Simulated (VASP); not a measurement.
# Na2ZrS3 (C2/m) in VASP: single point with PBEsol

Aim: the single point of Na2ZrS3 with PBEsol.

Program: VASP 6.6.1. These are calculated values, not measurements. Logs are shortened: lines on timing, memory, paths and dates and some standing lists are left out, and cuts for length are marked.

## Step 1: The cell of the first run

Symmetry: C2/m, No. 12, monoclinic system. The conventional cell has a = 6.607 Å, b = 11.456 Å, c = 6.904 Å, α = 90.00°, β = 108.87°, γ = 90.00°. Within 4.0 Å of Na (site symmetry 2/m) lie 6 S at 2.79 to 2.80 Å and 6 Zr at 3.80 to 3.83 Å and 6 Na at 3.90 to 3.93 Å. Within 4.0 Å of Na (site symmetry 2) lie 6 S at 2.77 to 2.95 Å and 8 Na at 3.62 to 3.92 Å and 4 Zr at 3.93 to 3.99 Å. Within 3.6 Å of Na (site symmetry 2/m) lie 6 S at 2.73 to 2.93 Å. Within 3.4 Å of Zr (site symmetry 2) lie 6 S at 2.55 to 2.58 Å. Within 3.5 Å of S (site symmetry 1) lie 2 Zr at 2.55 to 2.57 Å and 4 Na at 2.77 to 2.95 Å and 1 S at 3.44 Å. Within 3.5 Å of S (site symmetry m) lie 2 Zr at 2.58 Å and 4 Na at 2.73 to 2.86 Å and 1 S at 3.43 Å.

## Step 2: Single point, PBEsol

INCAR

```
SYSTEM = Na2ZrS3
PREC = Accurate
ENCUT = 500
EDIFF = 1E-6
ISMEAR = -1
SIGMA = 0.1
LREAL = .False.
LASPH = .True.
NELM = 120
ALGO = Normal
ISIF = 2
LWAVE = .False.
LCHARG = .False.
GGA = PS
NBANDS = 56
GGA_COMPAT = .False.
```

KPOINTS

```
regular mesh
0
Gamma
  4 4 4
  0 0 0
```

POSCAR

```
Na2ZrS3
1.0
    6.6072993309      0.0000002831     -0.0000557620
    3.3036499109     -5.7280197466     -0.0000278810
    2.2325877654      0.0000000957     -6.5333968422
Na Zr S
4 2 6
Direct
    0.0000000000      0.0000000000      0.0000000000
    0.1578529306      0.6842941387      0.5000000000
    0.8421470694      0.3157058613      0.5000000000
    0.5000000000      0.0000000000      0.5000000000
    0.6683094345      0.6633811311      0.0000000000
    0.3316905655      0.3366188689      0.0000000000
    0.9249558308      0.6382321292      0.2225635718
    0.4368120400      0.6382321292      0.7774364282
    0.0750441692      0.3617678708      0.7774364282
    0.5631879600      0.3617678708      0.2225635718
    0.2865264235      0.0000000000      0.2215416000
    0.7134735765      0.0000000000      0.7784584000
```

Potentials or basis: VASP PAW PBE potentials, release 64 (Na_pv, Zr_sv, S).

On the command line:

```console
cat potpaw_PBE.64/Na_pv/POTCAR potpaw_PBE.64/Zr_sv/POTCAR potpaw_PBE.64/S/POTCAR > POTCAR
mpirun -np 1 vasp_std > vasp.out
```

OUTCAR:

```text
SYSTEM = Na2ZrS3
   PREC = Accurate
   ENCUT = 500
   EDIFF = 1E-6
   ISMEAR = -1
   LREAL = .False.
   LASPH = .True.
   NELM = 120
   ISIF = 2
   GGA = PS

 ion  position               nearest neighbor table
   1  0.000  0.000  0.000-  11 2.79  12 2.79
   2  0.158  0.684  0.500-   9 2.77  10 2.77
   3  0.842  0.316  0.500-   7 2.77   8 2.77
   4  0.500  0.000  0.500-  11 2.73  12 2.73
   5  0.668  0.663  0.000-   9 2.55  10 2.55   7 2.57   8 2.57  12 2.58  11 2.58   6 3.80   6 3.80
                             6 3.86
   6  0.332  0.337  0.000-   7 2.55   8 2.55   9 2.57  10 2.57  11 2.58  12 2.58   5 3.80   5 3.80
                             5 3.86
   7  0.925  0.638  0.223-   6 2.55   5 2.57   3 2.77
   8  0.437  0.638  0.777-   6 2.55   5 2.57   3 2.77
   9  0.075  0.362  0.777-   5 2.55   6 2.57   2 2.77
  10  0.563  0.362  0.223-   5 2.55   6 2.57   2 2.77
  11  0.287  0.000  0.222-   6 2.58   5 2.58   4 2.73   1 2.79
  12  0.713  0.000  0.778-   5 2.58   6 2.58   4 2.73   1 2.79

  LATTYP: Found a base centered monoclinic cell.
 ALAT       =     6.6072993311
 B/A-ratio  =     1.7338460394
 C/A-ratio  =     1.0449543769
 COS(beta)  =    -0.3233686805

  Lattice vectors:

 A1 = (  -3.3036494200,  -5.7280200297,   0.0000278810)
 A2 = (  -3.3036499109,   5.7280197466,   0.0000278810)
 A3 = (   2.2325877654,   0.0000000957,  -6.5333968422)

Analysis of symmetry for initial positions (statically):
=====================================================================
 Subroutine PRICEL returns:
 Original cell was already a primitive cell.

 Routine SETGRP: Setting up the symmetry group for a
 base centered monoclinic supercell.

 Subroutine GETGRP returns: Found  4 space group operations
 (whereof  4 operations were pure point group operations)
 out of a pool of  4 trial point group operations.

The static configuration has the point symmetry C_2h.

Analysis of symmetry for dynamics (positions and initial velocities):
=====================================================================
 Subroutine PRICEL returns:
 Original cell was already a primitive cell.

 Routine SETGRP: Setting up the symmetry group for a
 base centered monoclinic supercell.

 Subroutine GETGRP returns: Found  4 space group operations
 (whereof  4 operations were pure point group operations)
 out of a pool of  4 trial point group operations.

[... 127 lines left out ...]
   POTIM  = 0.5000    time-step for ionic-motion
   TEBEG  =    0.0;   TEEND  =   0.0 temperature during run
   PSTRESS=    0.0 pullay stress
   NELECT =      88.0000    total number of electrons
   NUPDOWN=      -1.0000    fix difference up-down
   EMIN   =  10.00;   EMAX   =-10.00  energy-range for DOS
   EFERMI =   0.00;   METHOD = LEGACY
   ISMEAR =    -1;   SIGMA  =   0.10  broadening in eV -4-tet -1-fermi 0-gaus
   EFERMI_NEDOS =   21; number of points for ismear=-14 and -15
   IALGO  =     38    algorithm
   IMIX   =      4    mixing-type and parameters
     AMIX     =   0.40;   BMIX     =  1.00
     AMIX_MAG =   1.60;   BMIX_MAG =  1.00
  volume/ion in A,a.u.               =      20.61       139.05
  Fermi-wavevector in a.u.,A,eV,Ry     =   1.160149  2.192363 18.312691  1.345945
  Thomas-Fermi vector in A             =   2.296734
   LORBIT       =      0    0 simple, 1 ext, 2 COOP (PROOUT), +10 PAW based schemes
   GGA     = PS    functional components
   LHFCALC =     F    Hartree Fock is set to
   AEXX    =    0.0000 exact exchange contribution
   IVDW    =     0    specifies the selected vdW correction
   LEPSILON=     F    determine dielectric tensor
   LRPA    =     F    only Hartree local field effects (RPA)
 non-spin polarized calculation
  energy-cutoff  :      500.00
  volume of cell :      247.27
 maximum number of plane-waves:      6295
   NGX = 25   NGY = 25   NGZ = 25

 number of electron      88.0000057 magnetization

 Free energy of the ion-electron system (eV)
  ---------------------------------------------------
  ext. energy  EPLUGINS =         0.00000000
  ---------------------------------------------------
  free energy    TOTEN  =       -67.81139193 eV

  energy without entropy =      -67.81129405  energy(sigma->0) =      -67.81134299

 E-fermi :   4.1874     XC(G=0):  -9.4409

 val. band max:        3.3047538036   @ k =   0.0000   0.0000   0.0000
 cond. band min:       5.0116039649   @ k =   0.0000   0.5000  -0.0000
 fundamental gap:      1.7068501613
 Fermi energy:         4.1874299155

 k-point     1 :       0.0000    0.0000    0.0000
  band No.  band energies     occupation
      1     -45.3661      2.00000
      2     -45.3574      2.00000
      3     -23.4712      2.00000
      4     -23.4671      2.00000
      5     -23.4271      2.00000
      6     -23.3935      2.00000
[... 1405 lines left out ...]
     55       9.3552      0.00000
     56      10.1645      0.00000

------------------------ aborting loop because EDIFF is reached ----------------------------------------

  FORCE on cell =-STRESS in cart. coord.  units (eV):
  Direction    XX          YY          ZZ          XY          YZ          ZX
  --------------------------------------------------------------------------------------
  -------------------------------------------------------------------------------------
  Total        0.0406920      0.0595284      0.1513430     -0.0000000      0.0000000      0.0004541
  in kB        0.2636652      0.3857167      0.9806335     -0.0000000      0.0000000      0.0029424
  external PRESSURE =       0.5433384 kB  Pullay stress =       0.0000000 kB

 VOLUME and BASIS-vectors are now :
 -----------------------------------------------------------------------------
  energy-cutoff  :      500.00
  volume of cell :      247.27
      direct lattice vectors                 reciprocal lattice vectors
     6.607299331  0.000000283 -0.000055762     0.151348200  0.087290206  0.051718601
     3.303649911 -5.728019747 -0.000027881     0.000000007 -0.174580399 -0.000000000
     2.232587765  0.000000096 -6.533396842    -0.000001292 -0.000000000 -0.153060178

 POSITION                                       TOTAL-FORCE (eV/Angst)
 -----------------------------------------------------------------------------------
      0.00000      0.00000      0.00000         0.000000      0.000000     -0.000000
      4.41994     -3.91965     -3.26673         0.000000     -0.001253     -0.000000
      7.72359     -1.80837     -3.26675        -0.000000      0.001253     -0.000000
      4.41994      0.00000     -3.26673         0.000000      0.000000     -0.000000
      6.60730     -3.79986     -0.00006        -0.000000      0.000097     -0.000000
      3.30365     -1.92816     -0.00003         0.000000     -0.000097     -0.000000
      8.71685     -3.65581     -1.45417         0.002391     -0.008122     -0.016431
      6.73034     -3.65581     -5.07934        -0.002391     -0.008122      0.016431
      3.42669     -2.07221     -5.07931        -0.002391      0.008122      0.016431
      5.41320     -2.07221     -1.45414         0.002391      0.008122     -0.016431
      2.38778      0.00000     -1.44744        -0.003748     -0.000000     -0.010942
      6.45211      0.00000     -5.08602         0.003748      0.000000      0.010942
 -----------------------------------------------------------------------------------
    total drift:                               -0.000000     -0.000000      0.000000

  FREE ENERGIE OF THE ION-ELECTRON SYSTEM (eV)
  ---------------------------------------------------
  free  energy   TOTEN  =       -67.8113919326 eV

  energy  without entropy=      -67.8112940498  energy(sigma->0) =      -67.81134299
```

OSZICAR:

```text
N       E                     dE             d eps       ncg     rms          rms(c)
DAV:   1     0.945424762655E+03    0.94542E+03   -0.40933E+04  2808   0.158E+03
DAV:   2     0.537358317669E+02   -0.89169E+03   -0.85891E+03  2848   0.437E+02
DAV:   3    -0.644404838657E+02   -0.11818E+03   -0.11487E+03  3512   0.160E+02
DAV:   4    -0.730831546917E+02   -0.86427E+01   -0.85943E+01  4424   0.382E+01
DAV:   5    -0.736132326985E+02   -0.53008E+00   -0.52955E+00  4336   0.608E+00    0.224E+01
DAV:   6    -0.678942365758E+02    0.57190E+01   -0.14350E+01  3184   0.134E+01    0.111E+01
DAV:   7    -0.678299181908E+02    0.64318E-01   -0.24352E+00  4688   0.501E+00    0.590E+00
DAV:   8    -0.678113323134E+02    0.18586E-01   -0.19608E-01  3384   0.184E+00    0.121E+00
DAV:   9    -0.678112866138E+02    0.45700E-04   -0.26913E-02  3816   0.766E-01    0.557E-01
DAV:  10    -0.678112559946E+02    0.30619E-04   -0.29360E-03  3472   0.260E-01    0.285E-01
DAV:  11    -0.678113650537E+02   -0.10906E-03   -0.95048E-04  3688   0.119E-01    0.882E-02
DAV:  12    -0.678113851271E+02   -0.20073E-04   -0.24615E-04  3296   0.619E-02    0.553E-02
DAV:  13    -0.678113890900E+02   -0.39629E-05   -0.20979E-05  3648   0.189E-02    0.151E-02
DAV:  14    -0.678113918944E+02   -0.28044E-05   -0.56077E-06  2856   0.124E-02    0.747E-03
DAV:  15    -0.678113919326E+02   -0.38208E-07   -0.44455E-07  1888   0.365E-03
   1 F= -.67811392E+02 E0= -.67811343E+02  d E =-.978828E-04
```

Run time: 6.4 min. Hardware: 1 thread of Intel Xeon 8481C, shared host; peak memory 0.48 GiB.

What came out:

| Item | Value |
| --- | --- |
| Free energy | -67.8114 eV |
| Pressure | 0.1 GPa |
| Largest force | 0.018 eV/Å |
| Band gap on the k mesh | 1.71 eV (least direct gap 1.87 eV) |

Forces on the atoms (eV/Å):
```
Na   0.000  0.000  0.000
Na   0.000 -0.001  0.000
Na   0.000  0.001  0.000
Na   0.000  0.000  0.000
Zr   0.000  0.000  0.000
Zr   0.000  0.000  0.000
S    0.002 -0.008 -0.016
S   -0.002 -0.008  0.016
S   -0.002  0.008  0.016
S    0.002  0.008 -0.016
S   -0.004  0.000 -0.011
S    0.004  0.000  0.011
```

Caveat: the PAW data sets were made with another functional, which shifts forces and pressure a little. A k mesh can miss the band edges.
